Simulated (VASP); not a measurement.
The system is HfGe.

```xyz
2
Lattice="3.2964 0.0000 0.0000 0.0000 3.2964 0.0000 0.0000 0.0000 3.6776" Properties=species:S:1:pos:R:3 pbc="T T T"
Hf    1.6482    1.6482    0.0000
Ge    0.0000    0.0000    1.8388
```

The cell was built by a generator and needn't be a form met in nature.

```yaml
Program: VASP 6.6.1
Task: relaxation of cell and atoms
Functional: PBE
Potentials_or_basis: VASP PAW PBE potentials, release 64 (Hf_pv, Ge_d)
Cutoff: 520 eV
k_mesh: 6 × 6 × 6
Occupations: gaussian, width 0.15 eV
Spin: no spin polarisation
```

At the start: pressure -7.4 GPa; volume 19.98 Å³/atom.

Q: How do energy, volume and symmetry change on relaxing?

A: Over 9 steps the energy falls by 71.9 meV/atom and the volume is 18.63 Å³/atom (-6.8 %); space group P4/mmm (No. 123, to 0.05 Å).

Step by step:
```csv
step,energy change (eV),largest force (eV/Å),pressure (GPa),volume (Å³)
1,0.0000,0.0000,-7.35,39.96
2,-0.0648,0.0000,7.54,34.86
3,-0.1032,0.0000,3.27,36.71
4,-0.1011,0.0000,0.07,37.10
5,-0.1027,0.0000,2.68,36.88
6,-0.1020,0.0000,-0.20,36.99
7,-0.1316,0.0000,0.99,37.12
8,-0.1379,0.0000,-0.85,37.31
9,-0.1438,0.0000,-0.40,37.26
```

Final structure:
```cif
data_structure
_symmetry_space_group_name_H-M 'P 1'
_symmetry_Int_Tables_number 1
_cell_length_a 3.1094
_cell_length_b 3.1094
_cell_length_c 3.8535
_cell_angle_alpha 90.000
_cell_angle_beta 90.000
_cell_angle_gamma 90.000
_cell_volume 37.26
loop_
_atom_site_label
_atom_site_type_symbol
_atom_site_fract_x
_atom_site_fract_y
_atom_site_fract_z
_atom_site_occupancy
Hf1 Hf 0.50000 0.50000 0.00000 1
Ge1 Ge 0.00000 0.00000 0.50000 1
```

The PBE cell relaxation behind this (2 atoms in its input) took 53 s of wall time on one MPI rank of Intel Xeon Platinum 8259CL (Skylake/Cascade Lake). The command was `mpirun -np 1 vasp_std > vasp.out`. The host was shared with other jobs, which can slow a run.
